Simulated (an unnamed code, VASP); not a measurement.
# MoSO: VASP beside the unnamed code, part 2 of 2

Wanted: the spread between two codes on one cell, functional and k mesh. Of the first pair: The structure shown is the start of the unnamed-code relaxation below; VASP solves that cell, so the two are compared at the walk's first step.

VASP 6.6.1 and the unnamed code.

So far: The starting structure; the unnamed code: relaxation, PBE; VASP: single point, PBE, start cell, pair 1.

**3. VASP: single point, PBE, start cell, pair 1 (continued)**

Level of this step: PBE, no spin polarisation; plane waves and PAW (Mo_sv, O, S) (VASP).

Numbers of over 12 decimals in the logs are rounded to 6 here.

From OUTCAR (step 3):

```text
ion  position               nearest neighbor table
   1  0.333  0.667  0.500-   2 2.38   3 2.38   2 2.38   3 2.38   2 2.38   3 2.38
   2  0.667  0.333  0.546-   1 2.38   1 2.38   1 2.38
   3  0.667  0.333  0.454-   1 2.38   1 2.38   1 2.38

  LATTYP: Found a hexagonal cell.
 ALAT       =     3.1506100000
 C/A-ratio  =    10.6011216875

 Subroutine GETGRP returns: Found  6 space group operations
 (whereof  6 operations were pure point group operations)

The static configuration has the point symmetry C_3v.

 Found     12 irreducible k-points:

   k-points           NKPTS =     12   k-points in BZ     NKDIM =     12   number of bands    NBANDS=     19

   dimension x,y,z NGX =    24 NGY =   24 NGZ =  250
   dimension x,y,z NGXF=    48 NGYF=   48 NGZF=  500

   ENCUT  =  520.0 eV  38.22 Ry    6.18 a.u.   5.86  5.86 62.10*2*pi/ulx,y,z

   NELECT =      26.0000    total number of electrons

 k-points in reciprocal lattice and weights: Automatic mesh
   0.00000000  0.00000000  0.00000000       0.012
   0.11111111 -0.00000000  0.00000000       0.074
   0.22222222  0.00000000  0.00000000       0.074
   0.33333333 -0.00000000  0.00000000       0.074
   0.44444444  0.00000000  0.00000000       0.074
   0.11111111  0.11111111  0.00000000       0.074
   0.22222222  0.11111111  0.00000000       0.148
   0.33333333  0.11111111  0.00000000       0.148
   0.44444444  0.11111111  0.00000000       0.074
   0.22222222  0.22222222  0.00000000       0.074
   0.33333333  0.22222222  0.00000000       0.148
   0.33333333  0.33333333  0.00000000       0.025

 dipolmoment           0.000000      0.000000      0.134039 electrons x Angstroem

 average (electrostatic) potential at core
       1 -87.1535       2 -79.6505       3 -96.5903

 E-fermi :  -4.2903

 k-point     1 :       0.0000    0.0000    0.0000
  band No.  band energies     occupation
    ...
      9      -7.5902      2.00000
     10      -6.5235      2.00000
     11      -6.5115      2.00000
     12      -6.5115      2.00000
     13      -4.9660      2.00000
     14      -3.5800      0.00000
     15      -3.5800      0.00000
     16      -1.9094      0.00000
     17      -1.9094      0.00000
     18      -0.2380      0.00000
    ...

 k-point     2 :       0.1111   -0.0000    0.0000
  band No.  band energies     occupation
    ...
      9      -7.4632      2.00000
     10      -7.0684      2.00000
     11      -6.6851      2.00000
     12      -6.1759      2.00000
     13      -5.1164      2.00000
     14      -3.6146      0.00000
     15      -3.5315      0.00000
     16      -2.2042      0.00000
     17      -1.8098      0.00000
     18       0.2171      0.00000
    ...

 k-point     3 :       0.2222    0.0000    0.0000
  band No.  band energies     occupation
    ...
      9      -7.5779      2.00000
     10      -7.4194      2.00000
     11      -6.7676      2.00000
     12      -6.2685      2.00000
     13      -5.5742      2.00000
     14      -3.4484      0.00000
     15      -3.4200      0.00000
     16      -2.4098      0.00000
     17      -1.5821      0.00000
     18       1.0186      0.00000
    ...

  Total       -5.1261288     -5.1261277     -7.5192889     -0.0000000      0.0000000      0.0000000
  in kB      -28.6044599    -28.6044536    -41.9586020     -0.0000000      0.0000000      0.0000000
  external PRESSURE =     -33.0558385 kB  Pullay stress =       0.0000000 kB

  energy-cutoff  :      520.00
  volume of cell :      287.12
      direct lattice vectors                 reciprocal lattice vectors
     3.150610000  0.000000000  0.000000000     0.317398853  0.183250333  0.000000000
    -1.575305000  2.728508000  0.000000000     0.000000000  0.366500666  0.000000000
     0.000000000  0.000000000 33.400000000     0.000000000  0.000000000  0.029940120

 POSITION                                       TOTAL-FORCE (eV/Angst)
 -----------------------------------------------------------------------------------
     -0.00000      1.81901     16.70000         0.000000      0.000000      5.113117
      1.57531      0.90950     18.23809        -0.000000     -0.000000     -4.990755
      1.57531      0.90950     15.16191        -0.000000      0.000000     -0.122362
 -----------------------------------------------------------------------------------
    total drift:                               -0.000000      0.000032      0.000123

  FREE ENERGIE OF THE ION-ELECTRON SYSTEM (eV)
  ---------------------------------------------------
  free  energy   TOTEN  =       -22.4734582455 eV

  energy  without entropy=      -22.4734582455  energy(sigma->0) =      -22.47345825

 vacuum level on the upper side and lower side of the slab         3.465         0.644

 total charge
# of ion       s       p       d       tot
------------------------------------------
    1        2.260   6.170   3.699  12.129
    2        1.599   3.150   0.000   4.749
    3        1.361   2.348   0.000   3.709
--------------------------------------------------
tot          5.221  11.668   3.699  20.587

[... 3 further parts left out ...]
```

This run has no spin polarisation, so a moment on Mo, if there is one, isn't seen.

**4. Side by side**

Known differences besides the potentials themselves: the unnamed code cuts the interaction across the vacuum, VASP repeats the sheet with a dipole correction (LDIPOL); the cutoff is 420 eV in the unnamed code and 520 eV in VASP. Total energies have different zeros and are not compared.

Forces (eV/Å; atoms numbered as in POSCAR):

```csv
atom,"unnamed code x, y, z","VASP x, y, z"
Mo1,"0.000, 0.000, 5.154","0.000, 0.000, 5.113"
O2,"0.000, 0.000, -5.022","0.000, 0.000, -4.991"
S3,"0.000, 0.000, -0.132","0.000, 0.000, -0.122"
```

The forces differ by 18 meV/Å r.m.s., which is 0.7 % of the r.m.s. force of 2.382 eV/Å (both taken over all components). Where the cell holds vacuum, a pressure given here is an average over it and none of the material.

**5. The unnamed code: relaxation, PBE**

This run makes the geometry at which the two programs are then compared.

The structure compared here is the end of the unnamed-code relaxation.

This is the run of step 2 again, met here at its other cell.

**6. VASP: single point, PBE, relaxed cell, pair 2**

The same cell, functional, mesh and smearing now go to VASP, with its own data sets.

File INCAR:

```
SYSTEM = MoSO
PREC = Accurate
ENCUT = 520
EDIFF = 1E-06
NELM = 120
ISMEAR = -1
SIGMA = 0.02
LREAL = .FALSE.
ALGO = Normal
GGA = PE
NBANDS = 19
LASPH = .TRUE.
LORBIT = 11
LWAVE = .FALSE.
LCHARG = .FALSE.
ISIF = 2
LDIPOL = .TRUE.
IDIPOL = 3
DIPOL = 0.5 0.5 0.5
LVHAR = .TRUE.
GGA_COMPAT = .FALSE.
EFERMI = MIDGAP
NELMDL = -8
```

File POSCAR:

```
MoSO
1.0
    3.0000149636      0.0000000000      0.0000000000
   -1.5000074818      2.5980891702      0.0000000000
    0.0000000000      0.0000000000     33.4000000000
Mo O S
1 1 1
Direct
    0.3333333333      0.6666666667      0.5047901808
    0.6666666667      0.3333333333      0.5391847144
    0.6666666667      0.3333333333      0.4560251049
```

File KPOINTS:

```
Automatic mesh
0
Gamma
9 9 1
0 0 0
```

Potentials, in the order of the species: Mo_sv, O and S (PBE family, release 64).

Run with:

```
> mpirun -np 1 vasp_std
```

Log:

```text
[... set-up lines as in an earlier step ...]
 entering main loop
       N       E                     dE             d eps       ncg     rms          rms(c)
DAV:   1     0.177158550081E+03    0.17716E+03   -0.13107E+04   640   0.103E+03
DAV:   2    -0.984293996678E+01   -0.18700E+03   -0.17916E+03   653   0.236E+02
DAV:   3    -0.270992345213E+02   -0.17256E+02   -0.17180E+02   611   0.713E+01
DAV:   4    -0.272956094611E+02   -0.19637E+00   -0.19562E+00   628   0.829E+00
[...]
DAV:  25    -0.239520586744E+02   -0.30873E-05   -0.63038E-08   376   0.120E-03    0.297E-04
DAV:  26    -0.239520610870E+02   -0.24126E-05   -0.81537E-08   387   0.953E-04    0.135E-04
DAV:  27    -0.239520616908E+02   -0.60380E-06   -0.11216E-08   326   0.433E-04
   1 F= -.23952062E+02 E0= -.23952062E+02  d E =-.668783E-13
```

Hardware: 1 MPI rank of Intel Xeon Platinum 8488C (Sapphire Rapids), shared host.

From OUTCAR (step 6):

```text
  Total        0.0647373      0.0647373     -0.0010792      0.0000000      0.0000000      0.0000000
  in kB        0.3984200      0.3984200     -0.0066418      0.0000000      0.0000000      0.0000000
  external PRESSURE =       0.2633994 kB  Pullay stress =       0.0000000 kB

 POSITION                                       TOTAL-FORCE (eV/Angst)
 -----------------------------------------------------------------------------------
     -0.00000      1.73206     16.85999        -0.000000      0.000000     -0.058039
      1.50001      0.86603     18.00877         0.000000     -0.000000      0.046476
      1.50001      0.86603     15.23124         0.000000     -0.000000      0.011563
 -----------------------------------------------------------------------------------
    total drift:                                0.000000      0.000000     -0.000393

  FREE ENERGIE OF THE ION-ELECTRON SYSTEM (eV)
  ---------------------------------------------------
  free  energy   TOTEN  =       -23.9520616908 eV

  energy  without entropy=      -23.9520616908  energy(sigma->0) =      -23.95206169

[... 1 part as in an earlier step ...]

[... 2 further parts left out ...]
[key lines of the parts left out:]
E-fermi :  -3.0672
```

**7. Comparison**

Compared:

```csv
quantity,unnamed code,VASP,difference
gap on the k mesh (eV),1.088,1.086,+0.001
```

Forces (eV/Å; atoms numbered as in POSCAR):

```csv
atom,"unnamed code x, y, z","VASP x, y, z"
Mo1,"0.000, 0.000, 0.000","0.000, 0.000, -0.058"
O2,"0.000, 0.000, 0.000","0.000, 0.000, 0.046"
S3,"0.000, 0.000, 0.000","0.000, 0.000, 0.012"
```

The forces differ by 25 meV/Å r.m.s., where the r.m.s. force is 0.000 eV/Å in the unnamed code and 0.025 eV/Å in VASP: the atoms lie near their places of rest in the unnamed code, so a percentage would say little (all taken over all components). A gap on the mesh is an upper bound, since the band edges may lie between its points. Where the cell holds vacuum, a pressure given here is an average over it and none of the material.

**8. Results**

| Quantity | Value |
| --- | --- |
| r.m.s. force difference (single point, PBE, start cell, pair 1) | 0.74 % of the r.m.s. force |
| r.m.s. force difference (single point, PBE, relaxed cell, pair 2) | 25 meV/Å |

The r.m.s. force difference is 25 meV/Å (single point, PBE, relaxed cell, pair 2), beyond the 12 meV/Å picked in this series as the mark of a large difference. What causes the difference of the single point, PBE, relaxed cell, pair 2 pair stays open here. Such differences can come from data sets, numerical settings and the points named under the comparisons, not from the functional's error against experiment.

[Lines on the potential files, build, host, timing and source positions are cut from VASP's logs without a mark.]

[Logs are printed without paths, hosts, clocks, repeated set-up lines and the standing remarks that a program may print on its own settings, such as how far it seeks lower states.]

[Hosts, paths, dates, database ids (printed as entryN), source tags and the programs' standing remarks are cut or masked in the printed files.]

[VASP runs that did not converge can be left out without a line of their own.]
